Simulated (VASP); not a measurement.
A convergence study with VASP on WSe₂ (2H layered): one setting is varied, all else stays as given below, so the limit is that of these other settings. Each run relaxes cell and ions; the cell shown is the tightest run's result. The basis is that of the starting cell, so low cut-offs carry a Pulay error, which here makes the relaxed cell too small.

```
WSe2
1.0
    1.66128    -2.87743     0.00000
    1.66128     2.87743     0.00000
    0.00000     0.00000    15.35213
W Se
2 4
Direct
  0.33333   0.66667   0.25000
  0.66667   0.33333   0.75000
  0.33333   0.66667   0.85943
  0.66667   0.33333   0.35943
  0.66667   0.33333   0.14057
  0.33333   0.66667   0.64057
```

The numbers are results of PBE GGA, VASP's PBE PAW potentials (set 64) (plane waves; VASP), not measurements. No dispersion correction was used: plain PBE hardly binds the layers, so the c axis comes out far too long, and the volume is unusually sensitive to small errors in the stress. The tightest run used: 700 eV cut-off, 7×7×2 Γ-centred mesh, Gaussian smearing of 0.050 eV, potentials W_sv Se.

The reference is ENCUT = 700, which took about 10 core-minutes. The timings are rough (shared machines, no repeats); factors under 2 mean little.

Of the settings ENCUT = 150; ENCUT = 200; ENCUT = 250; ENCUT = 300; ENCUT = 350; ENCUT = 450; ENCUT = 500; ENCUT = 550; ENCUT = 600; ENCUT = 650; ENCUT = 700, which is the lowest that keeps the difference from the reference in relaxed volume (Å³/atom) within 0.1 from there on, and what does it cost?

ENCUT = 500; its cost over the reference is within a factor of 2.
| setting | absolute difference in relaxed volume (Å³/atom) | cost over the reference |
|---|---|---|
| ENCUT = 150 | 7.131 | about 1/6 |
| ENCUT = 200 | 4.308 | about 1/6 |
| ENCUT = 250 | 2.625 | about 1/4 |
| ENCUT = 300 | 2.036 | about 1/3 |
| ENCUT = 350 | 1.694 | within a factor of 2 |
| ENCUT = 450 | 1.034 | within a factor of 2 |
| ENCUT = 500 | 0.082 | within a factor of 2 |
| ENCUT = 550 | 0.028 | within a factor of 2 |
| ENCUT = 600 | 0.022 | within a factor of 2 |
| ENCUT = 650 | 0.000 | within a factor of 2 |
| ENCUT = 700 | 0.000 | reference |

Left out are rungs that failed or repeat a setting and relaxations that didn't move; long series are thinned to 24 rows.

The compound is WSe2 in the 2H layered structure.
